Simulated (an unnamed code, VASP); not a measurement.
# Cross-check of BP between VASP and the unnamed code

Wanted: the spread between two codes on one cell, functional and k mesh. The cell is generated by rule, not measured, and may not be a known phase. Of the first pair: The structure shown is the start of the unnamed-code relaxation below; VASP solves that cell, so the two are compared at the walk's first step.

Program: the unnamed code. Level of theory: plane waves, with VASP 6.6.1 beside it; LDA. Results are calculated unless marked as measured.

## Step 1: Starting point

The structure is trigonal, space group R3m (No. 160). Conventional cell: a = 3.111 Å, b = 3.111 Å, c = 8.063 Å, α = 90.00°, β = 90.00°, γ = 120.00°. Nearest to B lie 4 P at 1.92 to 2.02 Å. P has 4 B at 1.92 to 2.02 Å nearest. Farther neighbours are not listed.

## Step 2: unnamed code: relaxation, LDA

The unnamed code runs on its default PAW (the set named soft_2) files.

The two programs are compared at the cell with which this relaxation starts, whose forces are those of its first step.

input.yaml reads:

```yaml
crystal:
  lattice:
    - [3.111, 0.0, 0.0]
    - [-1.5555, 2.6942050312, 0.0]
    - [0.0, 0.0, 8.0631591837]
  atoms:
    - { symbol: B, position: [0.0, 0.0, 0.0] }
    - { symbol: P, position: [0.0, 0.0, 0.25] }
    - { symbol: B, position: [0.3333333333, 0.6666666667, 0.3333333333] }
    - { symbol: P, position: [0.3333333333, 0.6666666667, 0.5833333333] }
    - { symbol: B, position: [0.6666666667, 0.3333333333, 0.6666666667] }
    - { symbol: P, position: [0.6666666667, 0.3333333333, 0.9166666667] }
kpoints:
  mp_grid: { grid: [8, 8, 4] }
scf:
  occupations: { method: fixed }
  max_iter: 120
hamiltonian:
  xc: lda
output: {}
relax:
  f_tol: 0.01
  max_steps: 40
  cell: { fix: [a, b, angles] }
```

Command:

```
> dft run input.yaml --threads 4 --pin off --max-ram 8192MiB --backend cpu --events-out ev --progress --plain --runs-dir out
```

Numbers of over 12 decimals in the logs are rounded to 6 here.

What it wrote:

```text
Engine: dft, aarch64-unknown-linux-gnu
Pseudopotentials: kind: paw
Pseudopotential: B, paw, valence charge 3, recommended cutoff 420 eV (normal), B.paw
Pseudopotential: P, paw, valence charge 5, recommended cutoff 420 eV (normal), P.paw
Functional definition: SPW92
  exchange = slater_x
  correlation = pw_c
Crystal: 6 atoms, lattice volume = 67.583 Å³
Basis set: ecut = 420 eV, 1335 PW (Γ)
Bands: 18, of which v1, the nominal top of the filled ones, is band 12 counted from 1 (11 counted from 0)
Symmetry: 18 space group operations
Space group: R3m (ITA 160), of the structure as read, at distance tolerance 4.1e-5 Å
k-points: 35 of 256 (time reversal used)
Non-local potential: B, projectors of the file, l = 0: 2, l = 1: 2, l = 2: 1
Non-local potential: P, projectors of the file, l = 0: 2, l = 1: 2, l = 2: 2
PAW form: soft (Blöchl's): semilocal exchange-correlation on the pseudo side does not see the compensation charge
PAW frozen core: B, regenerated for the run's functional, and the local potential with it (the file was generated under x = pbe(κ = 0.804, μ = 0.219515), c = pbe(β = 0.066725))
PAW frozen core: P, regenerated for the run's functional, and the local potential with it (the file was generated under x = pbe(κ = 0.804, μ = 0.219515), c = pbe(β = 0.066725))
PAW one-centre angular grid: B, 110 points (default); XC on 64 Gauss nodes
PAW one-centre angular grid: P, 110 points (default); XC on 64 Gauss nodes
Initial density: superposition of atomic densities (neutral atoms: chi_scale 0, normalization atom), corrected by the library's trained network
Initial wavefunctions: pseudopotential atomic-orbital guess
Functional: x = slater, c = lda
SCF iter   1: F=—  HF=-2629.719881 eV  |F-HF|=—  |Δ(HF+E_count)|=         —  Δρ=5.18e-3  dr2=1.28e-2  ethr=1.77e-3  ⟨swp⟩=5.1  Hψ=3240  notcnv=0  defer=106
preconditioner: auto → none  [insulator: Δε(μ)=0.920 eV  Ē_g=10.864 eV  n_scr=4 (ndim 8)  ℏωp=22.1 eV  f_vac=0.000  ε∞_Penn≈5.1]
SCF iter   2: F=—  HF=-2629.717512 eV  |F-HF|=—  |Δ(HF+E_count)|=   2.37e-3  Δρ=2.26e-3  dr2=1.78e-3  ethr=5.34e-5  ⟨swp⟩=2.7  Hψ=1387  notcnv=0  defer=135
SCF iter   3: F=—  HF=-2629.717191 eV  |F-HF|=—  |Δ(HF+E_count)|=   3.21e-4  Δρ=9.59e-4  dr2=3.00e-4  ethr=7.42e-6  ⟨swp⟩=2.7  Hψ=973  notcnv=0  defer=135
SCF iter   4: F=—  HF=-2629.717150 eV  |F-HF|=—  |Δ(HF+E_count)|=   4.08e-5  Δρ=5.08e-5  dr2=1.67e-6  ethr=1.25e-6  ⟨swp⟩=1.0  Hψ=577  notcnv=0  defer=116
SCF iter   5: F=—  HF=-2629.717153 eV  |F-HF|=—  |Δ(HF+E_count)|=   3.02e-6  Δρ=1.42e-5  dr2=5.11e-8  ethr=6.97e-9  ⟨swp⟩=2.1  Hψ=998  notcnv=0  defer=104
SCF iter   6: F=-2629.717153 eV  HF=-2629.717153 eV  |F-HF|=3.93e-9  |Δ(HF+E_count)|=   2.63e-9  Δρ=2.86e-6  dr2=5.69e-9  ethr=2.13e-10  ⟨swp⟩=2.3  Hψ=2213  notcnv=0
SCF 1 converged in 6 iterations: F = -2629.717153 eV  dr2 = 5.69e-9
  greatest PAW one-centre occupation: 0.772 electrons in one spin orbital (limit 2), on the P atom at site 5 (counted from 0), in its partial waves of l = 0
relax step   1: F+E_penalty+E_count = -2629.71715332 eV  Δ(F+E_penalty+E_count) = +0.000e0 eV  max|allowed force component| = 4.150e-1 eV/Å  Δτ_max = 0.0000 Å  P = +1.628 GPa  Ω = 67.583 Å³  fix = [a, b, alpha, beta, gamma]  reactions: a +9.536, b +9.536 GPa  (6 SCF iters, dr2 threshold 1.00e-7 eV, accepted)
[...]
relax step   4: F+E_penalty+E_count = -2629.82614252 eV  Δ(F+E_penalty+E_count) = -6.893e-4 eV  max|allowed force component| = 3.401e-4 eV/Å  Δτ_max = 0.0024 Å  P = +6.936 GPa  Ω = 65.487 Å³  energy of the carried Pulay correction = +2.331e-3 eV  fix = [a, b, alpha, beta, gamma]  reactions: a +10.402, b +10.402 GPa  (4 SCF iters, dr2 threshold 6.00e-7 eV, accepted)
[...]
relax step   5: F+E_penalty+E_count = -2629.82435701 eV  Δ(F+E_penalty+E_count) = +1.786e-3 eV  max|allowed force component| = 6.523e-4 eV/Å  Δτ_max = 0.0000 Å  P = +6.901 GPa  Ω = 65.487 Å³  fix = [a, b, alpha, beta, gamma]  reactions: a +10.385, b +10.385 GPa  stress off target by 6.52e-2 GPa on what of the cell is left free  SCF on the basis re-selected at this cell (its energy is not comparable with the rows above)  (4 SCF iters)
[...]
relax step   6: F+E_penalty+E_count = -2629.82436989 eV  Δ(F+E_penalty+E_count) = -1.289e-5 eV  max|allowed force component| = 1.977e-5 eV/Å  Δτ_max = 0.0000 Å  P = +6.930 GPa  Ω = 65.478 Å³  energy of the carried Pulay correction = +1.086e-5 eV  fix = [a, b, alpha, beta, gamma]  reactions: a +10.395, b +10.395 GPa  (3 SCF iters, dr2 threshold 1.06e-8 eV, accepted)
[...]
relax step   7: F+E_penalty+E_count = -2629.82436641 eV  Δ(F+E_penalty+E_count) = +3.482e-6 eV  max|allowed force component| = 5.160e-6 eV/Å  Δτ_max = 0.0000 Å  P = +6.930 GPa  Ω = 65.478 Å³  fix = [a, b, alpha, beta, gamma]  reactions: a +10.395, b +10.395 GPa  stress off target by 8.27e-4 GPa on what of the cell is left free  SCF on the basis re-selected at this cell (its energy is not comparable with the rows above)  (4 SCF iters)
basis re-selected at this cell: Δ(F+E_penalty+E_count) = +3.482e-6 eV, ΔP = +0.000 GPa vs the last step (what re-selecting the basis moved, of the pressure what is left beyond the Pulay correction that the steps carried, after the strain that the cell walked since its last selection, with what the two solves' SCF thresholds leave and, on support functions, any second-order correction that the steps lacked; it is no m [...]
SCF converged after 4 iterations
Free energy (F): -2629.824366 eV
Harris-Foulkes:  -2629.824366 eV  (|F-HF|=4.55e-13)
Internal energy: -2629.824366 eV  (E = F + TS)
E sigma→0 (E₀):  -2629.824366 eV
Fermi energy:    10.093355 eV
--- Per-component energies (eV) ---
  E_band       = 78.652726
  E_kinetic    = 376.704820
  E_local      = -196.141120  (includes V_loc(G=0)·N_el)
  E_nonlocal   = 142.225160
  E_hartree    = 48.494265
  E_xc         = -286.806763
  E_vxc        = -306.235045  (∫ρ·V_xc dr)
  E_paw        = -1838.679714  (= ΣΔE_a)
  E_vpaw       = -34.889624  (= ΣTr[D̂ρ^β])
  E_aug_tail   = -0.000001  (compensation charges beyond the density's cutoff)
  E_ewald      = -876.110571
  E_core_change = 0.489557  (= ΣΔE_core)
  E_smearing   = -0.000000  (= −TS)
  E_closure    = 0.000000  (closes the sum)
  Σ components = -2629.824366   (vs F -2629.824366, Δ=0.00e0)
--- Forces (eV/Å), atoms counted from 1 ---
  atom   1  B     -0.00000000     0.00000000     0.00000552
  atom   2  P     -0.00000000    -0.00000000    -0.00000480
  atom   3  B     -0.00000000     0.00000000     0.00000552
  atom   4  P      0.00000000     0.00000000    -0.00000480
  atom   5  B     -0.00000000     0.00000000     0.00000552
  atom   6  P      0.00000000     0.00000000    -0.00000480
  max |Σ_I F_I| component: 2.14e-6 eV/Å
--- Stress (GPa, compression-positive) ---
       10.395187      -0.000000       0.000000
        0.000000      10.395187       0.000000
        0.000000       0.000000      -0.000827
  P = ⅓ Tr σ = 6.9298 GPa (69.298 kbar)
--- Relaxed structure (5 steps of the walk, 5 accepted, 2 SCFs on fresh bases) ---
  F+E_penalty+E_count = -2629.82436641 eV   max|allowed force component| = 5.160e-6 eV/Å   (the final SCF, on the basis selected at the relaxed cell)
  cell:  # Å, volume = 65.4776 Å³
    - [3.111000, 0, 0]
    - [-1.555500, 2.694205, 0]
    - [0, 0, 7.812001]
  atoms:
    - { symbol: B, position: [2.69271462964138e-19, 0, 0.000810411] }
    - { symbol: P, position: [-2.69271462964138e-19, 0, 0.249190] }
    - { symbol: B, position: [0.333333, 0.666667, 0.334144] }
    - { symbol: P, position: [0.333333, 0.666667, 0.582523] }
    - { symbol: B, position: [0.666667, 0.333333, 0.667477] }
    - { symbol: P, position: [0.666667, 0.333333, 0.915856] }
```

Wall time 6.4 s (4 threads of Arm Neoverse V1, shared host); peak memory 0.39 GiB.

## Step 3: VASP: single point, LDA, start cell, pair 1

The same cell, functional (in two slightly different forms) and mesh now go to VASP, with its own data sets.

Lines of VASP's logs that name or quote its potential files are left out.

INCAR reads:

```
SYSTEM = BP
PREC = Accurate
ENCUT = 420
EDIFF = 1E-06
NELM = 120
ISMEAR = 0
SIGMA = 0.01
LREAL = .FALSE.
ALGO = Normal
GGA = CA
NBANDS = 18
LORBIT = 11
LWAVE = .FALSE.
LCHARG = .FALSE.
ISIF = 2
LASPH = .TRUE.
GGA_COMPAT = .FALSE.
EFERMI = MIDGAP
KPAR = 2
```

POSCAR reads:

```
BP
1.0
    3.1110000000      0.0000000000      0.0000000000
   -1.5555000000      2.6942050000      0.0000000000
    0.0000000000      0.0000000000      8.0631590000
B P
3 3
Direct
    0.0000000000      0.0000000000      0.0000000000
    0.3333333952      0.6666667904      0.3333333747
    0.6666666048      0.3333332096      0.6666666253
    0.0000000000      0.0000000000      0.2500000310
    0.3333333952      0.6666667904      0.5833334057
    0.6666666048      0.3333332096      0.9166666563
```

KPOINTS reads:

```
Automatic mesh
0
Gamma
8 8 4
0 0 0
```

PAW data sets: B and P (LDA family, release 64).

Command:

```
> mpirun -np 2 vasp_std
```

What it wrote:

```text
[banner, memory and clock lines left out]
running    2 mpi-ranks, on    1 nodes
 distrk:  each k-point on    1 cores,    2 groups
 distr:  one band on    1 cores,    1 groups

 POSCAR found type information on POSCAR B P
 POSCAR found :  2 types and       6 ions
 LDA part: xc-table for (Slater(with rela. corr.)+CA(PZ))
 , standard interpolation
 POSCAR, INCAR and KPOINTS ok, starting setup
 FFT: planning ... GRIDC
 FFT: planning ... GRID_SOFT
 FFT: planning ... GRID
 WAVECAR not read
 entering main loop
       N       E                     dE             d eps       ncg     rms          rms(c)
DAV:   1     0.506776826340E+02    0.50678E+02   -0.98560E+03  1260   0.101E+03
DAV:   2    -0.422356841852E+02   -0.92913E+02   -0.89161E+02  1666   0.177E+02
DAV:   3    -0.457550869420E+02   -0.35194E+01   -0.35050E+01  1676   0.360E+01
DAV:   4    -0.457859320584E+02   -0.30845E-01   -0.30809E-01  1806   0.366E+00
DAV:   5    -0.457862852465E+02   -0.35319E-03   -0.35304E-03  1726   0.355E-01    0.135E+01
DAV:   6    -0.434168476661E+02    0.23694E+01   -0.47575E+00  1454   0.106E+01    0.724E+00
DAV:   7    -0.430290429928E+02    0.38780E+00   -0.10963E+00  1718   0.527E+00    0.183E+00
DAV:   8    -0.430010502234E+02    0.27993E-01   -0.99522E-02  1562   0.176E+00    0.502E-01
DAV:   9    -0.430011519775E+02   -0.10175E-03   -0.38604E-03  1692   0.380E-01    0.145E-01
DAV:  10    -0.430010260436E+02    0.12593E-03   -0.50369E-04  1490   0.125E-01    0.433E-02
DAV:  11    -0.430010355995E+02   -0.95560E-05   -0.24921E-05  1792   0.311E-02    0.370E-02
DAV:  12    -0.430010345738E+02    0.10257E-05   -0.16924E-06  1110   0.732E-03    0.165E-02
DAV:  13    -0.430010347690E+02   -0.19523E-06   -0.22651E-06  1012   0.772E-03
   1 F= -.43001035E+02 E0= -.43001035E+02  d E =0.000000E+00
```

[end of part 1 of 2]

[Lines on the potential files, build, host, timing and source positions are cut from VASP's logs without a mark.]

[Logs are printed without paths, hosts, clocks, repeated set-up lines and the standing remarks that a program may print on its own settings, such as how far it seeks lower states.]

[Hosts, paths, dates, database ids (printed as entryN), source tags and the programs' standing remarks are cut or masked in the printed files.]

[VASP runs that did not converge can be left out without a line of their own.]
